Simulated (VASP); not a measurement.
# Si25H6F4 in VASP: notebook

The runs below take Si25H6F4 through single point, with PBE.

All numbers are computed with VASP 6.6.1; they aren't measurements. Logs are shortened: lines on timing, memory, paths and dates and some standing lists are left out, and cuts for length are marked.

**1. The cell of the first run**

The cell holds a slab with vacuum, 35 atoms: a = 11.519 Å, b = 7.679 Å, c = 18.419 Å, α = 90.00°, β = 90.00°, γ = 60.00°.

**2. Single point, PBE**

The input, INCAR:

```
SYSTEM = Si25H6F4
PREC     = Accurate       ! precision mode
ENCUT    = 520            ! plane-wave cutoff, eV
EDIFF    = 1E-6           ! SCF threshold, eV
ISMEAR   = 0              ! smearing method
SIGMA    = 0.05           ! smearing width, eV
LREAL    = Auto         
LASPH    = .True.         ! aspherical terms in the spheres
NELM     = 120            ! most SCF steps
ALGO     = Normal         ! electronic algorithm
ISIF     = 2              ! what is computed and relaxed
LWAVE    = .False.        ! write WAVECAR
LCHARG   = .True.         ! write CHGCAR
GGA      = PE             ! functional
LELF     = .True.         ! ELF
LVHAR    = .True.       
NBANDS   = 90             ! bands
GGA_COMPAT= .False.      
NELMDL   = -8
```

The input, KPOINTS:

```
Automatic mesh
0
Gamma
  1 2 1
  0 0 0
```

The input, POSCAR:

```
Si25H6F4
1.0
   11.5187690000      0.0000000000      0.0000000000
    3.8395900000      6.6503650000      0.0000000000
    0.0000000000      0.0000000000     18.4187650000
H Si F
6 25 4
Direct
    0.1111111291      0.1666666416      0.0542925109
    0.4444444046      0.1666666416      0.0542925109
    0.7777778537      0.1666666416      0.0542925109
    0.1111111040      0.6666667168      0.0542925109
    0.4444443795      0.6666667168      0.0542925109
    0.7777778286      0.6666667168      0.0542925109
    0.1111111291      0.1666666416      0.1357310873
    0.4444444046      0.1666666416      0.1357310873
    0.7777778537      0.1666666416      0.1357310873
    0.1111111040      0.6666667168      0.1357310873
    0.4444443795      0.6666667168      0.1357310873
    0.7777778286      0.6666667168      0.1357310873
   -0.1066717400      0.3226753720      0.1807748239
    0.2186108385      0.3387737365      0.1794972138
    0.5545503910      0.3379113778      0.1755109531
   -0.1148564543      0.8401014080      0.1779582399
    0.2264372406      0.8240037953      0.1811176265
    0.5592666121      0.8225037272      0.1802292390
   -0.1491485981      0.4870705593      0.3181051498
    0.1834701099      0.4317310403      0.3039238516
    0.5257334335      0.4346797507      0.2975337380
   -0.1475964718      0.9328133118      0.3014944813
    0.1888339886      0.9771550885      0.3181691063
    0.5114711259      0.9870778521      0.3435777046
   -0.0479706551      0.1443075681      0.3005655917
    0.2871954351      0.1400293067      0.3778393937
    0.6431334583      0.1271331724      0.3646802595
   -0.0270078103      0.6240834902      0.3663138652
    0.2866394878      0.6347904213      0.3012852925
    0.6151708029      0.6603162383      0.2988295904
    0.3355182138      0.6963811761      0.5582536614
    0.1986712638      0.9012487285      0.5541160333
    0.3218446067      0.5296196525      0.5153227157
    0.4503396139      0.7236772718      0.5230736154
    0.3716621042      0.6304876499      0.6400198928
```

Potentials or basis: VASP PAW PBE potentials, release 64 (H, Si, F).

Launch:

```bash
$ cat potpaw_PBE.64/H/POTCAR potpaw_PBE.64/Si/POTCAR potpaw_PBE.64/F/POTCAR > POTCAR
$ mpirun -np 1 vasp_std > vasp.out
```

OUTCAR:

```text
SYSTEM = Si25H6F4
   PREC = Accurate
   ENCUT = 520
   EDIFF = 1E-6
   ISMEAR = 0
   LREAL = Auto
   LASPH = .True.
   NELM = 120
   ISIF = 2
   GGA = PE
   NELMDL = -8

 ion  position               nearest neighbor table
   1  0.111  0.167  0.054-   7 1.50
   2  0.444  0.167  0.054-   8 1.50
   3  0.778  0.167  0.054-   9 1.50
   4  0.111  0.667  0.054-  10 1.50
   5  0.444  0.667  0.054-  11 1.50
   6  0.778  0.667  0.054-  12 1.50
   7  0.111  0.167  0.136-   1 1.50  13 2.33  14 2.36  17 2.43
   8  0.444  0.167  0.136-   2 1.50  15 2.35  14 2.39  18 2.43
   9  0.778  0.167  0.136-   3 1.50  16 2.31  13 2.34  15 2.34
  10  0.111  0.667  0.136-   4 1.50  14 2.32  17 2.35  16 2.38
  11  0.444  0.667  0.136-   5 1.50  15 2.31  17 2.33  18 2.33
  12  0.778  0.667  0.136-   6 1.50  18 2.33  16 2.36  13 2.43
  13  0.893  0.323  0.181-   7 2.33   9 2.34  12 2.43  25 2.51  19 2.76
  14  0.219  0.339  0.179-  10 2.32   7 2.36  20 2.37   8 2.39
  15  0.555  0.338  0.176-  11 2.31  21 2.34   9 2.34   8 2.35
  16  0.885  0.840  0.178-   9 2.31  12 2.36  22 2.36  10 2.38
  17  0.226  0.824  0.181-  11 2.33  10 2.35   7 2.43  29 2.55  23 2.73
  18  0.559  0.823  0.180-  12 2.33  11 2.33   8 2.43  30 2.44
  19  0.851  0.487  0.318-  25 2.31  28 2.31  30 2.38  13 2.76
  20  0.183  0.432  0.304-  26 2.37  14 2.37  29 2.39  28 2.41
  21  0.526  0.435  0.298-  15 2.34  29 2.39  27 2.40  30 2.42
  22  0.852  0.933  0.301-  16 2.36  28 2.38  27 2.41  25 2.41
  23  0.189  0.977  0.318-  29 2.31  26 2.34  25 2.39  17 2.73
  24  0.511  0.987  0.344-  27 2.29  30 2.32  26 2.33
  25  0.952  0.144  0.301-  19 2.31  23 2.39  22 2.41  13 2.51
  26  0.287  0.140  0.378-  24 2.33  23 2.34  20 2.37
  27  0.643  0.127  0.365-  24 2.29  21 2.40  22 2.41
  28  0.973  0.624  0.366-  19 2.31  22 2.38  20 2.41
  29  0.287  0.635  0.301-  23 2.31  20 2.39  21 2.39  17 2.55
  30  0.615  0.660  0.299-  24 2.32  19 2.38  21 2.42  18 2.44
  31  0.336  0.696  0.558-  32 1.58  35 1.58  34 1.58  33 1.58
  32  0.199  0.901  0.554-  31 1.58
  33  0.322  0.530  0.515-  31 1.58
  34  0.450  0.724  0.523-  31 1.58
  35  0.372  0.630  0.640-  31 1.58

  LATTYP: Found a simple monoclinic cell.
 ALAT       =     7.6791800344
 B/A-ratio  =     2.3985327753
 C/A-ratio  =     1.3228755546
 COS(beta)  =    -0.1889823052

  Lattice vectors:

 A1 = (   3.8395900000,   6.6503650000,   0.0000000000)
 A2 = (   0.0000000000,   0.0000000000,  18.4187650000)
 A3 = (   7.6791790000,  -6.6503650000,   0.0000000000)

Analysis of symmetry for initial positions (statically):
=====================================================================
 Subroutine PRICEL returns:
 Original cell was already a primitive cell.

 Routine SETGRP: Setting up the symmetry group for a
 simple monoclinic supercell.

 Subroutine GETGRP returns: Found  1 space group operations
 (whereof  1 operations were pure point group operations)
 out of a pool of  4 trial point group operations.

The static configuration has the point symmetry C_1 .

Analysis of symmetry for dynamics (positions and initial velocities):
=====================================================================
 Subroutine PRICEL returns:
 Original cell was already a primitive cell.

 Routine SETGRP: Setting up the symmetry group for a
 simple monoclinic supercell.

 Subroutine GETGRP returns: Found  1 space group operations
 (whereof  1 operations were pure point group operations)
 out of a pool of  4 trial point group operations.

The dynamic configuration has the point symmetry C_1 .

 Subroutine INISYM returns: Found  1 space group operations
 (whereof  1 operations are pure point group operations),
 and found     1 'primitive' translations

----------------------------------------------------------------------------------------

                                     Primitive cell

  volume of cell :    1410.9514

  direct lattice vectors                    reciprocal lattice vectors
    11.518769000  0.000000000  0.000000000     0.086814832 -0.050122567  0.000000000
     3.839590000  6.650365000  0.000000000     0.000000000  0.150367687  0.000000000
     0.000000000  0.000000000 18.418765000     0.000000000  0.000000000  0.054292457

  length of vectors
    11.518769000  7.679180034 18.418765000     0.100245134  0.150367687  0.054292457

  position of ions in fractional coordinates (direct lattice)
     0.111111129  0.166666642  0.054292511
     0.444444405  0.166666642  0.054292511
     0.777777854  0.166666642  0.054292511
     0.111111104  0.666666717  0.054292511
     0.444444379  0.666666717  0.054292511
     0.777777829  0.666666717  0.054292511
[... 27 lines left out ...]
     0.450339614  0.723677272  0.523073615
     0.371662104  0.630487650  0.640019893

  ion indices of the primitive-cell ions
   primitive index   ion index
                 1           1
                 2           2
                 3           3
                 4           4
                 5           5
                 6           6
[... 27 lines left out ...]
                34          34
                35          35

----------------------------------------------------------------------------------------

 KPOINTS: Automatic mesh

Automatic generation of k-mesh.
 Grid dimensions read from file:
 generate k-points for:    1    2    1

 Generating k-lattice:

  Cartesian coordinates                     Fractional coordinates (reciprocal lattice)
     0.086814832 -0.050122567  0.000000000     1.000000000  0.000000000  0.000000000
     0.000000000  0.075183843  0.000000000     0.000000000  0.500000000  0.000000000
     0.000000000  0.000000000  0.054292457     0.000000000  0.000000000  1.000000000

  Length of vectors
     0.100245134  0.075183843  0.054292457

  Shift w.r.t. Gamma in fractional coordinates (k-lattice)
     0.000000000  0.000000000  0.000000000

 Subroutine IBZKPT returns following result:
 ===========================================

 Found      2 irreducible k-points:

 Following reciprocal coordinates:
            Coordinates               Weight
  0.000000  0.000000  0.000000      1.000000
  0.000000  0.500000  0.000000      1.000000
   k-points           NKPTS =      2   k-points in BZ     NKDIM =      2   number of bands    NBANDS=     90
   number of dos      NEDOS =    301   number of ions     NIONS =     35
   total plane-waves  NPLWV = 756000
   dimension x,y,z NGX =    90 NGY =   60 NGZ =  140
   dimension x,y,z NGXF=   180 NGYF=  120 NGZF=  280
   ions per type =               6  25   4
   NGX,Y,Z   is equivalent  to a cutoff of  12.99, 12.99, 12.64 a.u.
   NGXF,Y,Z  is equivalent  to a cutoff of  25.98, 25.98, 25.27 a.u.
 SYSTEM =  Si25H6F4
   PREC   = accura    normal or accurate (medium, high low for compatibility)
   ISTART =      0    job   : 0-new  1-cont  2-samecut
   ICHARG =      2    charge: 1-file 2-atom 10-const
   ISPIN  =      1    spin polarized calculation?
   LNONCOLLINEAR =      F non collinear calculations
   LSORBIT =      F    spin-orbit coupling
   LASPH  =      T    aspherical Exc in radial PAW
   ENCUT  =  520.0 eV  38.22 Ry    6.18 a.u.  21.42 14.28 34.25*2*pi/ulx,y,z
   NELM   =    120;   NELMIN=  2; NELMDL= -8     # of ELM steps
   EDIFF  = 0.1E-05   stopping-criterion for ELM
   LREAL  =      T    real-space projection
   EDIFFG = 0.1E-04   stopping-criterion for IOM
   NSW    =      0    number of steps for IOM
   IBRION =     -1    ionic relax: 0-MD 1-quasi-New 2-CG
   NFREE  =      0    steps in history (QN), initial steepest desc. (CG)
   ISIF   =      2    stress and relaxation
   ISYM   =      2    0-nonsym 1-usesym 2-fastsym
   POTIM  = 0.5000    time-step for ionic-motion
   TEBEG  =    0.0;   TEEND  =   0.0 temperature during run
   PSTRESS=    0.0 pullay stress
   NELECT =     134.0000    total number of electrons
   NUPDOWN=      -1.0000    fix difference up-down
   EMIN   =  10.00;   EMAX   =-10.00  energy-range for DOS
   EFERMI =   0.00;   METHOD = LEGACY
   ISMEAR =     0;   SIGMA  =   0.05  broadening in eV -4-tet -1-fermi 0-gaus
   EFERMI_NEDOS =   21; number of points for ismear=-14 and -15
   IALGO  =     38    algorithm
   IMIX   =      4    mixing-type and parameters
     AMIX     =   0.40;   BMIX     =  1.00
     AMIX_MAG =   1.60;   BMIX_MAG =  1.00
  volume/ion in A,a.u.               =      40.31       272.04
  Fermi-wavevector in a.u.,A,eV,Ry     =   0.746917  1.411469  7.590489  0.557885
  Thomas-Fermi vector in A             =   1.842850
   LORBIT       =      0    0 simple, 1 ext, 2 COOP (PROOUT), +10 PAW based schemes
   GGA     = PE    functional components
   LHFCALC =     F    Hartree Fock is set to
   AEXX    =    0.0000 exact exchange contribution
   IVDW    =     0    specifies the selected vdW correction
   LEPSILON=     F    determine dielectric tensor
   LRPA    =     F    only Hartree local field effects (RPA)
 non-spin polarized calculation
 Gauss-broadening in eV      SIGMA  =   0.05
  energy-cutoff  :      520.00
  volume of cell :     1410.95
 maximum number of plane-waves:     38046
 NGX is ok and might be reduce to    90
   NGX = 43   NGY = 29   NGZ = 69

 number of electron     134.0000004 magnetization

 Free energy of the ion-electron system (eV)
  ---------------------------------------------------
  ext. energy  EPLUGINS =         0.00000000
  ---------------------------------------------------
  free energy    TOTEN  =      -169.60577765 eV

  energy without entropy =     -169.60577765  energy(sigma->0) =     -169.60577765

 E-fermi :  -0.6188     XC(G=0):  -4.6595

 val. band max:       -0.9187432105   @ k =   0.0000   0.0000   0.0000
 cond. band min:      -0.1818345494   @ k =   0.0000   0.0000   0.0000
 fundamental gap:      0.7369086612
 Fermi energy:        -0.6187932476

 k-point     1 :       0.0000    0.0000    0.0000
  band No.  band energies     occupation
      1     -27.6764      2.00000
      2     -26.7801      2.00000
      3     -26.7665      2.00000
      4     -26.7491      2.00000
      5     -12.3724      2.00000
      6     -11.2143      2.00000
[... 71 lines left out ...]
     78       1.4390      0.00000
     79       1.6192      0.00000

 k-point     2 :       0.0000    0.5000    0.0000
  band No.  band energies     occupation
      1     -27.6765      2.00000
      2     -26.7801      2.00000
      3     -26.7666      2.00000
      4     -26.7492      2.00000
      5     -11.7705      2.00000
      6     -11.7129      2.00000
[... 71 lines left out ...]
     78       1.7397      0.00000
     79       1.8549      0.00000
 [bands above 79 left out]

------------------------ aborting loop because EDIFF is reached ----------------------------------------

  FORCE on cell =-STRESS in cart. coord.  units (eV):
  Direction    XX          YY          ZZ          XY          YZ          ZX
  --------------------------------------------------------------------------------------
  -------------------------------------------------------------------------------------
  Total        4.7550570     -7.3493556      0.9400006     -0.3530977     -0.5131555     -0.2773678
  in kB        5.3995087     -8.3454121      1.0673987     -0.4009530     -0.5827033     -0.3149594
  external PRESSURE =      -0.6261682 kB  Pullay stress =       0.0000000 kB

 VOLUME and BASIS-vectors are now :
 -----------------------------------------------------------------------------
  energy-cutoff  :      520.00
  volume of cell :     1410.95
      direct lattice vectors                 reciprocal lattice vectors
    11.518769000  0.000000000  0.000000000     0.086814832 -0.050122567  0.000000000
     3.839590000  6.650365000  0.000000000     0.000000000  0.150367687  0.000000000
     0.000000000  0.000000000 18.418765000     0.000000000  0.000000000  0.054292457

 POSITION                                       TOTAL-FORCE (eV/Angst)
 -----------------------------------------------------------------------------------
      1.91979      1.10839      1.00000         0.070596     -0.132544     -0.077694
      5.75938      1.10839      1.00000        -0.057321     -0.158863     -0.022852
      9.59898      1.10839      1.00000         0.053962      0.233325     -0.137864
      3.83959      4.43358      1.00000         0.000406      0.232811     -0.094787
      7.67918      4.43358      1.00000        -0.020886      0.256489     -0.147411
     11.51877      4.43358      1.00000         0.115530     -0.184070     -0.086810
[... 27 lines left out ...]
      7.96598      4.81272      9.63437         0.199348     -0.002062     -0.089880
      6.70190      4.19297     11.78838         0.005068     -0.063379      0.213611
 -----------------------------------------------------------------------------------
    total drift:                                0.003254      0.008721      0.012471

  FREE ENERGIE OF THE ION-ELECTRON SYSTEM (eV)
  ---------------------------------------------------
  free  energy   TOTEN  =      -169.6057776454 eV

  energy  without entropy=     -169.6057776454  energy(sigma->0) =     -169.60577765
```

Run time: 26 min. Hardware: 1 thread of Oxide Virtual Turin-like, shared host; peak memory 1.4 GiB.

Results:

```
Free energy            : -169.6058 eV
Largest force          : 1.043 eV/Å
Band gap on the k mesh : 0.74 eV
```

Forces on the atoms (eV/Å):
```
H    0.071 -0.133 -0.078
H   -0.057 -0.159 -0.023
H    0.054  0.233 -0.138
H    0.000  0.233 -0.095
H   -0.021  0.256 -0.147
H    0.116 -0.184 -0.087
Si   0.184 -0.223  0.467
Si  -0.102  0.006  1.039
Si  -0.152  0.123 -0.430
Si  -0.267  0.123 -0.090
Si   0.058 -0.077 -0.746
Si   0.105 -0.187  0.394
Si   0.002  0.004 -0.005
Si   0.010  0.003 -0.005
Si  -0.002  0.001 -0.005
Si  -0.001  0.005 -0.006
Si   0.003  0.011 -0.011
Si   0.004 -0.001 -0.010
Si   0.003 -0.005 -0.009
Si  -0.007  0.007 -0.006
Si   0.003  0.004 -0.008
Si   0.013 -0.002 -0.001
Si  -0.012 -0.007 -0.021
Si  -0.007 -0.012 -0.007
Si  -0.006 -0.002  0.001
Si   0.007  0.007 -0.003
Si   0.005 -0.002  0.008
Si  -0.009  0.002 -0.003
Si   0.006 -0.015  0.007
Si   0.005 -0.002  0.005
Si   0.014  0.029 -0.020
F   -0.125  0.186  0.023
F   -0.098 -0.157 -0.114
F    0.199 -0.002 -0.090
F    0.005 -0.063  0.214
```

Caveat: the k points lie up to 0.57 Å⁻¹ apart; there is no dipole correction, which matters where the two faces differ.

(Part 1 of 2 ends here.)
